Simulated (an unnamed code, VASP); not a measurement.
# One calculation of KBrF3, two programs

```
CELL_PARAMETERS angstrom
3.32226 1.91811 2.41730
-3.32226 1.91811 2.41730
0.00000 -3.83622 2.41730
ATOMIC_POSITIONS crystal
K 0.03741 0.03741 0.03741
Br 0.53740 0.53740 0.53740
F 0.53739 0.03740 0.53739
F 0.53739 0.53739 0.03740
F 0.03740 0.53739 0.53739
```

The cell was built by a generator and needn't be a form met in nature.

Alike in both runs: functional r2SCAN; k mesh 6 × 6 × 6; no spin polarisation.

The unnamed code relaxed the structure, and its values are those at the end. VASP's run is a single point on that final structure, the one shown.

```csv
,VASP,unnamed code
version,VASP 6.6.1,unnamed code
potentials or method,"VASP PAW PBE potentials, release 64 (K_sv, Br, F)",PAW plane waves
plane-wave cutoff (eV),520,500
occupations,"fermi-dirac, width 0.1 eV",fermi-dirac
valence electrons in the cell,37,37
```

|  | VASP | unnamed code | unnamed code less VASP |
| --- | --- | --- | --- |
| pressure (GPa) | -0.2 | 0.0 | +0.23 |

The unnamed code warned: «structure_snapped_to_symmetry».

Caveats: the PAW data sets were made with another functional, which shifts forces and pressure a little (VASP); an odd number of electrons without spin polarisation forces a metal; a magnetic or distorted state may lie lower.

Cost of the runs:

|  | unnamed code | VASP |
| --- | --- | --- |
| wall time | 5.8 min | not given |
| run on | 2 threads | 1 core |
| processor | Arm Neoverse N1 | Intel Xeon 6975P-C (Granite Rapids) |
| launch command | `dft run input.yaml --threads 2 --pin off --max-ram 2560MiB --backend cpu --events-out ev --progress --plain --runs-dir out` | `mpirun -np 1 vasp_std > vasp.out` |

Each time is that of a single run on a shared host, so it is rough. The unnamed code's time covers its whole relaxation, of 15 steps. The unnamed code was a development build. These times show the scale of the cost.
